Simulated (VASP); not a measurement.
# HfB2: convergence with the precision settings and k-mesh

A convergence test on HfB2: the precision settings and k-mesh. The atoms are off their equilibrium sites, so that forces can be compared too. The series runs use LDA. The precision settings tried: PREC = Low; PREC = Medium; PREC = Normal; PREC = Single; PREC = Accurate; LREAL = Auto; ADDGRID = .TRUE.; LASPH = .FALSE.. The k-mesh tried: 2 2 2; 3 3 3; 4 4 4; 6 6 5; 7 7 6; 10 10 8; 12 12 10; 15 15 12. The atoms of the start are displaced at random from the sites of a P6/mmm cell.

Program: VASP 6.6.1. Level of theory: LDA; plane waves and PAW (Hf_pv, B). Results are calculated unless marked as measured.

### Step 1. The starting structure

The structure is triclinic, space group P1 (No. 1). The conventional cell has a = 3.140 Å, b = 3.140 Å, c = 3.480 Å, α = 90.00°, β = 90.00°, γ = 120.00°. Hf has 12 B at 2.44 to 2.61 Å nearest. B has 3 B at 1.76 to 1.88 Å and 6 Hf at 2.48 to 2.55 Å nearest. Nearest to B lie 3 B at 1.76 to 1.88 Å and 6 Hf at 2.44 to 2.61 Å. Farther neighbours are not listed.

### Step 2. Precision settings: PREC = Low

PREC sets the FFT grids, and LREAL, ADDGRID and LASPH trade speed for accuracy. LDA, the lowest rung, knows the local density alone.

File INCAR:

```
SYSTEM = HfB2
PREC = Low
ENCUT = 420
EDIFF = 1E-06
NELM = 100
ISMEAR = -1
SIGMA = 0.05
LREAL = .FALSE.
ALGO = Normal
GGA = CA
NBANDS = 14
LASPH = .TRUE.
LORBIT = 11
LWAVE = .FALSE.
LCHARG = .FALSE.
KPAR = 4
ISIF = 2
```

File POSCAR:

```
HfB2
1.0
    3.1400000000      0.0000000000      0.0000000000
   -1.5700000000      2.7193197679      0.0000000000
    0.0000000000      0.0000000000      3.4800000000
Hf B
1 2
Direct
    0.0040700000     -0.0037840000     -0.0029730000
    0.3401910000      0.6768830000      0.4913070000
    0.6507240000      0.3417990000      0.4845490000
```

File KPOINTS:

```
Automatic mesh
0
Gamma
8 8 7
0 0 0
```

The projector-augmented-wave data sets are Hf_pv and B (PBE family, release 64).

Run with:

```
mpirun -np 4 vasp_std
```

Log:

```text
[banner, memory and clock lines left out]
running    4 mpi-ranks, on    1 nodes
 distrk:  each k-point on    1 cores,    4 groups
 distr:  one band on    1 cores,    1 groups

 POSCAR found type information on POSCAR HfB
 POSCAR found :  2 types and       3 ions
|                                                                             |
|               ----> ADVICE to this user running VASP <----                  |
|                                                                             |
|     You enforced a specific xc type in the INCAR file but a different       |
|     [... a line on the potential file left out ...]
|     I HOPE YOU KNOW WHAT YOU ARE DOING!                                     |
|                                                                             |

 LDA part: xc-table for (Slater(with rela. corr.)+CA(PZ))
 , standard interpolation
 POSCAR, INCAR and KPOINTS ok, starting setup
 FFT: planning ... GRIDC
 FFT: planning ... GRID_SOFT
 FFT: planning ... GRID
 WAVECAR not read
 entering main loop
       N       E                     dE             d eps       ncg     rms          rms(c)
DAV:   1     0.199440686267E+02    0.19944E+02   -0.71544E+03  6328   0.916E+02
DAV:   2    -0.296997600075E+02   -0.49644E+02   -0.46588E+02  8220   0.203E+02
DAV:   3    -0.310449562605E+02   -0.13452E+01   -0.13387E+01  8500   0.255E+01
DAV:   4    -0.310513433078E+02   -0.63870E-02   -0.63865E-02  7312   0.214E+00
DAV:   5    -0.310513876753E+02   -0.44368E-04   -0.44367E-04  8548   0.152E-01    0.527E+01
DAV:   6    -0.287691502247E+02    0.22822E+01   -0.36803E+00  7642   0.131E+01    0.386E+01
DAV:   7    -0.287149244326E+02    0.54226E-01   -0.10159E+00  8218   0.713E+00    0.119E+01
DAV:   8    -0.286625952314E+02    0.52329E-01   -0.23796E-01  7576   0.356E+00    0.156E+00
DAV:   9    -0.286590579088E+02    0.35373E-02   -0.19359E-02  7468   0.108E+00    0.437E-01
DAV:  10    -0.286588858187E+02    0.17209E-03   -0.73280E-04  8134   0.223E-01    0.236E-01
DAV:  11    -0.286588891056E+02   -0.32869E-05   -0.67305E-05  8140   0.612E-02    0.101E-01
DAV:  12    -0.286588863767E+02    0.27289E-05   -0.64040E-06  7546   0.197E-02    0.210E-02
DAV:  13    -0.286588863994E+02   -0.22713E-07   -0.28728E-07  3524   0.456E-03
   1 F= -.28658886E+02 E0= -.28658040E+02  d E =-.169369E-02
```

Wall time 6.8 s (4 MPI ranks of AMD EPYC 7R13 (Zen 3), shared host); peak memory 0.54 GiB; 24 s of CPU time.

Lines that name or quote the potential files are left out of all logs, and their timing lines are given in words.

From OUTCAR (step 2):

```text
ion  position               nearest neighbor table
   1  0.004  0.996  0.997-   3 2.44   3 2.46   2 2.48   2 2.49   2 2.50   3 2.51   3 2.52   2 2.52
                             2 2.53   3 2.55   2 2.55   3 2.61
   2  0.340  0.677  0.491-   3 1.76   3 1.81   3 1.88   1 2.48   1 2.49   1 2.50   1 2.52   1 2.53
                             1 2.55
   3  0.651  0.342  0.485-   2 1.76   2 1.81   2 1.88   1 2.44   1 2.46   1 2.51   1 2.52   1 2.55
                             1 2.61

  LATTYP: Found a hexagonal cell.
 ALAT       =     3.1400000000
 C/A-ratio  =     1.1082802548

 Subroutine GETGRP returns: Found  1 space group operations
 (whereof  1 operations were pure point group operations)

The static configuration has the point symmetry C_1 .

 Found    226 irreducible k-points:

   k-points           NKPTS =    226   k-points in BZ     NKDIM =    226   number of bands    NBANDS=     14

   dimension x,y,z NGX =    16 NGY =   16 NGZ =   18
   dimension x,y,z NGXF=    18 NGYF=   18 NGZF=   20

   ENCUT  =  420.0 eV  30.87 Ry    5.56 a.u.   5.25  5.25  5.82*2*pi/ulx,y,z

   NELECT =      16.0000    total number of electrons

 k-points in reciprocal lattice and weights: Automatic mesh
   0.00000000  0.00000000  0.00000000       0.002
   0.12500000  0.00000000  0.00000000       0.004
   0.00000000  0.12500000  0.00000000       0.004
  -0.12500000  0.12500000  0.00000000       0.004
   0.25000000  0.00000000  0.00000000       0.004
   0.00000000  0.25000000  0.00000000       0.004
  -0.25000000  0.25000000  0.00000000       0.004
   0.37500000  0.00000000  0.00000000       0.004
   0.00000000  0.37500000  0.00000000       0.004
[...]
0.25000000  0.37500000  0.42857143       0.004
  -0.37500000 -0.37500000  0.42857143       0.004

 average (electrostatic) potential at core
       1 -34.1559       2 -25.1314       3 -25.1317

 E-fermi :   7.4456

 k-point     1 :       0.0000    0.0000    0.0000
  band No.  band energies     occupation
    ...
      4      -6.2012      2.00000
      5       4.1869      2.00000
      6       4.2779      2.00000
      7       4.7405      2.00000
      8       4.7988      2.00000
      9      11.1799      0.00000
     10      11.3519      0.00000
     11      11.5558      0.00000
     12      11.7958      0.00000
     13      12.2319      0.00000
    ...

 k-point     2 :       0.1250    0.0000    0.0000
  band No.  band energies     occupation
    ...
      4      -5.8633      2.00000
      5       3.7995      2.00000
      6       4.2183      2.00000
      7       4.3103      2.00000
      8       4.7466      2.00000
      9      10.1471      0.00000
     10      11.0633      0.00000
     11      11.2833      0.00000
     12      11.7609      0.00000
     13      13.0206      0.00000
    ...

 k-point     3 :       0.0000    0.1250    0.0000
  band No.  band energies     occupation
    ...
      4      -5.8676      2.00000
      5       3.5370      2.00000
      6       4.3033      2.00000
      7       4.5354      2.00000
      8       4.7881      2.00000
      9      10.1659      0.00000
     10      11.0062      0.00000
     11      11.2581      0.00000
     12      11.6862      0.00000
     13      12.9747      0.00000
    ...

  Total       -1.4190224     -1.5355277     -1.7294381      0.0837780     -0.0472773      0.0762969
  in kB      -76.5121971    -82.7940386    -93.2494820      4.5172211     -2.5491436      4.1138509
  external PRESSURE =     -84.1852392 kB  Pullay stress =       0.0000000 kB

  energy-cutoff  :      420.00
  volume of cell :       29.71
      direct lattice vectors                 reciprocal lattice vectors
     3.140000000  0.000000000  0.000000000     0.318471338  0.183869512  0.000000000
    -1.570000000  2.719319768  0.000000000     0.000000000  0.367739025  0.000000000
     0.000000000  0.000000000  3.480000000     0.000000000  0.000000000  0.287356322

 POSITION                                       TOTAL-FORCE (eV/Angst)
 -----------------------------------------------------------------------------------
     -1.55128      2.70903      3.46965        -0.611829      0.441970     -0.466685
      0.00549      1.84066      1.70975        -0.521134     -0.230453      0.095901
      1.50665      0.92946      1.68623         1.132962     -0.211517      0.370784
 -----------------------------------------------------------------------------------
    total drift:                                0.001413     -0.000871     -0.000605

  FREE ENERGIE OF THE ION-ELECTRON SYSTEM (eV)
  ---------------------------------------------------
  free  energy   TOTEN  =       -28.6588863994 eV

  energy  without entropy=      -28.6571927111  energy(sigma->0) =      -28.65803956

 total charge
# of ion       s       p       d       tot
------------------------------------------
    1        0.296   6.599   1.879   8.774
    2        0.654   1.277   0.000   1.930
    3        0.655   1.277   0.000   1.932
--------------------------------------------------
tot          1.604   9.153   1.879  12.637

[... 3 further parts left out ...]
```

The k-mesh is coarse for a metal. Harder data sets than Hf_pv exist (the GW ones), and pressures, volumes and forces can shift noticeably with them. The PAW data sets were made with PBE, though LDA sets exist; this is a small mismatch.

This step gave:

```
SCF cycles              : 13
electrons               : 16
bands                   : 14
irreducible k-points    : 226
symmetry operations     : 1
free energy (TOTEN)     : -28.66 eV
energy at zero smearing : -28.66 eV
Fermi energy            : 7.446 eV
pressure                : -8.419 GPa
metallic                : yes
```

The series starts at -9.5527 eV an atom and -8.42 GPa, after 13 cycles in 6.8 s.

### Step 3. Precision settings: PREC = Medium

Edit INCAR of step 2 so:

```diff
@@ -1,3 +1,3 @@
 SYSTEM = HfB2
-PREC = Low
+PREC = Medium
 ENCUT = 420
```

POSCAR is that of step 2.

KPOINTS is that of step 2.

Run with:

```
mpirun -np 4 vasp_std
```

Log:

```text
[banner, memory and clock lines left out]
running    4 mpi-ranks, on    1 nodes
[...]
[... a notice as in an earlier step ...]

 LDA part: xc-table for (Slater(with rela. corr.)+CA(PZ))
 , standard interpolation
 POSCAR, INCAR and KPOINTS ok, starting setup
[...]
entering main loop
       N       E                     dE             d eps       ncg     rms          rms(c)
DAV:   1     0.199439129924E+02    0.19944E+02   -0.71544E+03  6328   0.916E+02
DAV:   2    -0.296999072472E+02   -0.49644E+02   -0.46588E+02  8220   0.203E+02
DAV:   3    -0.310451007152E+02   -0.13452E+01   -0.13387E+01  8500   0.255E+01
DAV:   4    -0.310514877319E+02   -0.63870E-02   -0.63865E-02  7312   0.214E+00
[...]
DAV:  11    -0.286591079206E+02   -0.32864E-05   -0.67303E-05  8140   0.612E-02    0.101E-01
DAV:  12    -0.286591051915E+02    0.27291E-05   -0.64044E-06  7546   0.197E-02    0.210E-02
DAV:  13    -0.286591052153E+02   -0.23813E-07   -0.28728E-07  3524   0.456E-03
   1 F= -.28659105E+02 E0= -.28658258E+02  d E =-.169382E-02
```

Wall time 7 s (4 MPI ranks); peak memory 0.55 GiB; 25 s of CPU time.

Parts of OUTCAR (step 3):

```text
  Total       -1.4200246     -1.5372172     -1.7324805      0.0832877     -0.0471264      0.0760282
  in kB      -76.5662309    -82.8851332    -93.4135286      4.4907853     -2.5410073      4.0993606
  external PRESSURE =     -84.2882976 kB  Pullay stress =       0.0000000 kB

 POSITION                                       TOTAL-FORCE (eV/Angst)
 -----------------------------------------------------------------------------------
     -1.55128      2.70903      3.46965        -0.613659      0.442941     -0.465987
      0.00549      1.84066      1.70975        -0.520233     -0.230873      0.095551
      1.50665      0.92946      1.68623         1.133892     -0.212067      0.370437
 -----------------------------------------------------------------------------------
    total drift:                               -0.001037      0.000549      0.000599

  FREE ENERGIE OF THE ION-ELECTRON SYSTEM (eV)
  ---------------------------------------------------
  free  energy   TOTEN  =       -28.6591052153 eV

  energy  without entropy=      -28.6574113994  energy(sigma->0) =      -28.65825831

[... 2 parts as in an earlier step ...]

[... 1 further part left out ...]
[key lines of the parts left out:]
E-fermi :   7.4456
```

Against the first of the series the energy moves by -0.07 meV an atom and the pressure by -0.01 GPa, after 13 cycles in 7 s.

### Step 4. Precision settings: PREC = Normal

Edit INCAR of step 3 so:

```diff
@@ -1,3 +1,3 @@
 SYSTEM = HfB2
-PREC = Medium
+PREC = Normal
 ENCUT = 420
```

POSCAR is that of step 3.

KPOINTS is that of step 3.

Run with:

```
mpirun -np 4 vasp_std
```

Log:

```text
[... set-up lines as in an earlier step ...]
 entering main loop
       N       E                     dE             d eps       ncg     rms          rms(c)
DAV:   1     0.199439750057E+02    0.19944E+02   -0.71544E+03  6328   0.916E+02
DAV:   2    -0.296998431568E+02   -0.49644E+02   -0.46588E+02  8220   0.203E+02
DAV:   3    -0.310450365169E+02   -0.13452E+01   -0.13387E+01  8500   0.255E+01
DAV:   4    -0.310514235314E+02   -0.63870E-02   -0.63865E-02  7312   0.214E+00
[...]
DAV:  11    -0.286590339567E+02   -0.32865E-05   -0.67303E-05  8140   0.612E-02    0.101E-01
DAV:  12    -0.286590312289E+02    0.27278E-05   -0.64043E-06  7546   0.197E-02    0.210E-02
DAV:  13    -0.286590312513E+02   -0.22451E-07   -0.28727E-07  3524   0.456E-03
   1 F= -.28659031E+02 E0= -.28658184E+02  d E =-.169380E-02
```

Run time: 6.8 s. Hardware: 4 MPI ranks; peak memory 0.57 GiB; 25 s of CPU time.

From OUTCAR (step 4):

```text
  Total       -1.4200316     -1.5370966     -1.7337337      0.0833901     -0.0472958      0.0763254
  in kB      -76.5666126    -82.8786324    -93.4810957      4.4963070     -2.5501405      4.1153857
  external PRESSURE =     -84.3087802 kB  Pullay stress =       0.0000000 kB

 POSITION                                       TOTAL-FORCE (eV/Angst)
 -----------------------------------------------------------------------------------
     -1.55128      2.70903      3.46965        -0.612713      0.442412     -0.466190
      0.00549      1.84066      1.70975        -0.520699     -0.230585      0.095656
      1.50665      0.92946      1.68623         1.133412     -0.211828      0.370534
 -----------------------------------------------------------------------------------
    total drift:                                0.000378     -0.000208      0.000310

  FREE ENERGIE OF THE ION-ELECTRON SYSTEM (eV)
  ---------------------------------------------------
  free  energy   TOTEN  =       -28.6590312513 eV

  energy  without entropy=      -28.6573374549  energy(sigma->0) =      -28.65818435

[... 2 parts as in an earlier step ...]

[... 1 further part left out ...]
[key lines of the parts left out:]
E-fermi :   7.4456
```

Against the first of the series the energy moves by -0.05 meV an atom and the pressure by -0.01 GPa, after 13 cycles in 6.8 s.

### Step 5. Precision settings: PREC = Single

Edit INCAR of step 4 so:

```diff
@@ -1,3 +1,3 @@
 SYSTEM = HfB2
-PREC = Normal
+PREC = Single
 ENCUT = 420
```

POSCAR is that of step 4.

KPOINTS is that of step 4.

Run with:

```
mpirun -np 4 vasp_std
```

Log:

```text
[... set-up lines as in an earlier step ...]
 entering main loop
       N       E                     dE             d eps       ncg     rms          rms(c)
DAV:   1     0.199439612916E+02    0.19944E+02   -0.71544E+03  6328   0.916E+02
DAV:   2    -0.296999685446E+02   -0.49644E+02   -0.46588E+02  8220   0.203E+02
DAV:   3    -0.310451419593E+02   -0.13452E+01   -0.13387E+01  8500   0.255E+01
DAV:   4    -0.310515285992E+02   -0.63866E-02   -0.63861E-02  7312   0.214E+00
[...]
DAV:  11    -0.286591447252E+02   -0.32879E-05   -0.67296E-05  8140   0.612E-02    0.101E-01
DAV:  12    -0.286591419959E+02    0.27293E-05   -0.64038E-06  7546   0.197E-02    0.210E-02
DAV:  13    -0.286591420194E+02   -0.23465E-07   -0.28727E-07  3524   0.456E-03
   1 F= -.28659142E+02 E0= -.28658295E+02  d E =-.169380E-02
```

Wall time 14 s (4 MPI ranks); peak memory 0.55 GiB; 54 s of CPU time.

From OUTCAR (step 5):

```text
  Total       -1.4203574     -1.5373487     -1.7372446      0.0834732     -0.0471207      0.0759855
  in kB      -76.5841760    -82.8922250    -93.6704005      4.5007895     -2.5406984      4.0970566
  external PRESSURE =     -84.3822672 kB  Pullay stress =       0.0000000 kB

 POSITION                                       TOTAL-FORCE (eV/Angst)
 -----------------------------------------------------------------------------------
     -1.55128      2.70903      3.46965        -0.613990      0.443132     -0.465857
      0.00549      1.84066      1.70975        -0.520051     -0.230971      0.095489
      1.50665      0.92946      1.68623         1.134042     -0.212161      0.370368
 -----------------------------------------------------------------------------------
    total drift:                               -0.001576      0.000819      0.000856

  FREE ENERGIE OF THE ION-ELECTRON SYSTEM (eV)
  ---------------------------------------------------
  free  energy   TOTEN  =       -28.6591420194 eV

  energy  without entropy=      -28.6574482233  energy(sigma->0) =      -28.65829512

[... 2 parts as in an earlier step ...]

[... 1 further part left out ...]
[key lines of the parts left out:]
E-fermi :   7.4456
```

Against the first of the series the energy moves by -0.09 meV an atom and the pressure by -0.02 GPa, after 13 cycles in 14 s.

### Step 6. Precision settings: PREC = Accurate

Edit INCAR of step 5 so:

```diff
@@ -1,3 +1,3 @@
 SYSTEM = HfB2
-PREC = Single
+PREC = Accurate
 ENCUT = 420
```

POSCAR is that of step 5.

KPOINTS is that of step 5.

Run with:

```
mpirun -np 4 vasp_std
```

Log:

```text
[... set-up lines as in an earlier step ...]
 entering main loop
       N       E                     dE             d eps       ncg     rms          rms(c)
DAV:   1     0.199440307883E+02    0.19944E+02   -0.71544E+03  6328   0.916E+02
DAV:   2    -0.296998942631E+02   -0.49644E+02   -0.46588E+02  8220   0.203E+02
DAV:   3    -0.310450673789E+02   -0.13452E+01   -0.13387E+01  8500   0.255E+01
DAV:   4    -0.310514540145E+02   -0.63866E-02   -0.63861E-02  7312   0.214E+00
[...]
DAV:  11    -0.286590577479E+02   -0.32878E-05   -0.67298E-05  8140   0.612E-02    0.101E-01
DAV:  12    -0.286590550195E+02    0.27284E-05   -0.64036E-06  7546   0.197E-02    0.210E-02
DAV:  13    -0.286590550419E+02   -0.22357E-07   -0.28727E-07  3524   0.456E-03
   1 F= -.28659055E+02 E0= -.28658208E+02  d E =-.169380E-02
```

It took 14 s on 4 MPI ranks; peak memory 0.63 GiB; 53 s of CPU time.

Parts of OUTCAR (step 6):

```text
  Total       -1.4202417     -1.5372157     -1.7333649      0.0834708     -0.0472835      0.0763032
  in kB      -76.5779402    -82.8850553    -93.4612130      4.5006554     -2.5494751      4.1141858
  external PRESSURE =     -84.3080695 kB  Pullay stress =       0.0000000 kB

 POSITION                                       TOTAL-FORCE (eV/Angst)
 -----------------------------------------------------------------------------------
     -1.55128      2.70903      3.46965        -0.612935      0.442537     -0.466346
      0.00549      1.84066      1.70975        -0.520576     -0.230659      0.095725
      1.50665      0.92946      1.68623         1.133510     -0.211878      0.370621
 -----------------------------------------------------------------------------------
    total drift:                                0.000031     -0.000018      0.000151

  FREE ENERGIE OF THE ION-ELECTRON SYSTEM (eV)
  ---------------------------------------------------
  free  energy   TOTEN  =       -28.6590550419 eV

  energy  without entropy=      -28.6573612449  energy(sigma->0) =      -28.65820814

[... 2 parts as in an earlier step ...]

[... 1 further part left out ...]
[key lines of the parts left out:]
E-fermi :   7.4456
```

Against the first of the series the energy moves by -0.06 meV an atom and the pressure by -0.01 GPa, after 13 cycles in 14 s.

(Part 1 of 3 ends here.)

[Lines on the potential files, build, host, timing and source positions are cut from VASP's logs without a mark.]

[Logs are printed without paths, hosts, clocks, repeated set-up lines and the standing remarks that a program may print on its own settings, such as how far it seeks lower states.]

[Hosts, paths, dates, database ids (printed as entryN), source tags and the programs' standing remarks are cut or masked in the printed files.]

[A measured line is paired with the nearest computed mode of its activity, which favours agreement.]

[In band tables of VASP the shares of atoms and orbitals are scaled to a sum of 1 inside the atoms' spheres.]
